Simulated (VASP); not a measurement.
Computed with PBE GGA, VASP's PBE PAW potentials (set 64) (plane waves; VASP).

Input for VASP

KPOINTS:
```
Automatic mesh
0
Gamma
9 9 5
0 0 0
```

### INCAR
```
ALGO=Normal
EDIFF=1E-6
EDIFFG=-0.02
ENCUT=500
GGA=PE
IBRION=2
ISIF=3
ISMEAR=1
LASPH=.TRUE.
LCHARG=.FALSE.
LMAXMIX=4
LREAL=.FALSE.
LWAVE=.FALSE.
NELM=100
NSW=40
PREC=Accurate
PSTRESS=300
SIGMA=0.1
SYSTEM=Mg3Sb2
```

**POSCAR**
```
Mg3Sb2
1
    2.0566783002    -3.5622752200    -0.0000000000
    2.0566783002     3.5622752200     0.0000000000
   -0.0000000000    -0.0000000000     6.4359938833
Mg Sb
3 2
Direct
  0.0000000000   0.0000000000   0.0000000000
  0.3333330000   0.6666670000   0.6276639167
  0.6666670000   0.3333330000   0.3723360833
  0.3333330000   0.6666670000   0.2108710782
  0.6666670000   0.3333330000   0.7891289218
```

POTCAR, in this order: Mg Sb (PBE.64 set). Program: vasp_std.

Output of the run:

### OSZICAR
```
       N       E                     dE             d eps       ncg     rms          rms(c)
DAV:   1     0.607094671569E+02    0.60709E+02   -0.54517E+03  1200   0.102E+03
DAV:   2    -0.831050808187E+01   -0.69020E+02   -0.63584E+02  1456   0.153E+02
DAV:   3    -0.123428021591E+02   -0.40323E+01   -0.39475E+01  1520   0.401E+01
DAV:   4    -0.124049725803E+02   -0.62170E-01   -0.62056E-01  1416   0.539E+00
DAV:   5    -0.124058204929E+02   -0.84791E-03   -0.84775E-03  1460   0.735E-01    0.551E+00
DAV:   6    -0.120455669413E+02    0.36025E+00   -0.40277E-01  1260   0.328E+00    0.366E+00
DAV:   7    -0.119539528916E+02    0.91614E-01   -0.37526E-01  1404   0.328E+00    0.117E+00
DAV:   8    -0.119515642084E+02    0.23887E-02   -0.16568E-02  1284   0.856E-01    0.935E-02
DAV:   9    -0.119514076424E+02    0.15657E-03   -0.11322E-03  1424   0.234E-01    0.266E-02
DAV:  10    -0.119514086540E+02   -0.10116E-05   -0.10503E-04  1428   0.685E-02    0.102E-02
DAV:  11    -0.119514086815E+02   -0.27529E-07   -0.99389E-06  1416   0.211E-02
   1 F= 0.57069416E+01 E0= 0.57070954E+01  d E =0.570694E+01
       N       E                     dE             d eps       ncg     rms          rms(c)
DAV:   1    -0.119563260910E+02   -0.49174E-02   -0.56925E-04  1244   0.168E-01    0.703E-03
DAV:   2    -0.119563271354E+02   -0.10444E-05   -0.27442E-05  1412   0.391E-02    0.442E-03
DAV:   3    -0.119563265253E+02    0.61005E-06   -0.12989E-06   804   0.795E-03
   2 F= 0.57068821E+01 E0= 0.57070254E+01  d E =-.594275E-04
```

### OUTCAR
```
------------------------ aborting loop because EDIFF is reached ----------------------------------------
  FORCE on cell =-STRESS in cart. coord.  units (eV):
  Direction    XX          YY          ZZ          XY          YZ          ZX
  --------------------------------------------------------------------------------------
  Total       17.6355300     17.6355819     17.6895058     -0.0000000     -0.0000000      0.0000000
  in kB      299.5298924    299.5307738    300.4466426     -0.0000000     -0.0000000      0.0000000
  external PRESSURE =      -0.1642304 kB  Pullay stress =     300.0000000 kB
  volume of cell :       94.33
      direct lattice vectors                 reciprocal lattice vectors
     2.056732309 -3.562370098 -0.000000000     0.243104072 -0.140355995 -0.000000000
     2.056732309  3.562370098  0.000000000     0.243104072  0.140355995  0.000000000
     0.000000000 -0.000000000  6.437424139     0.000000000 -0.000000000  0.155341636
 POSITION                                       TOTAL-FORCE (eV/Angst)
 -----------------------------------------------------------------------------------
      0.00000      0.00000      0.00000        -0.000000      0.000000     -0.000000
      2.05673      1.18746      4.03938         0.000000     -0.000000     -0.012369
      2.05673     -1.18746      2.39804         0.000000      0.000000      0.012369
      2.05673      1.18746      1.35815        -0.000000      0.000000      0.002886
      2.05673     -1.18746      5.07928         0.000000      0.000000     -0.002886
 -----------------------------------------------------------------------------------
    total drift:                               -0.000000     -0.000000      0.000000
  FREE ENERGIE OF THE ION-ELECTRON SYSTEM (eV)
  ---------------------------------------------------
  free  energy   TOTEN  =       -11.9563265253 eV

  energy  without entropy=      -11.9558968326  energy(sigma->0) =      -11.95618329
  enthalpy is  TOTEN    =         5.7068821283 eV   P V=       17.6632086537

 reached required accuracy - stopping structural energy minimisation
```
(Selected blocks of OUTCAR.)

### CONTCAR
```
Mg3Sb2
   1.00000000000000
     2.0567323087149840   -3.5623700978887123   -0.0000000000000000
     2.0567323087149840    3.5623700978887123    0.0000000000000000
     0.0000000000000000   -0.0000000000000000    6.4374241389116937
  Mg              Sb
     3     2
Direct
     0.0000000000000000    0.0000000000000000    0.0000000000000000
     0.3333330000000032    0.6666669999999968    0.6274839538354062
     0.6666669999999968    0.3333330000000032    0.3725160461645938
     0.3333330000000032    0.6666669999999968    0.2109768611627495
     0.6666669999999968    0.3333330000000032    0.7890231388372505
```

The compound is Mg3Sb2 in the a-la2o3 structure. This run relaxes it under an external pressure of 30 GPa. Symmetry was kept, so distortions that lower it aren't found.
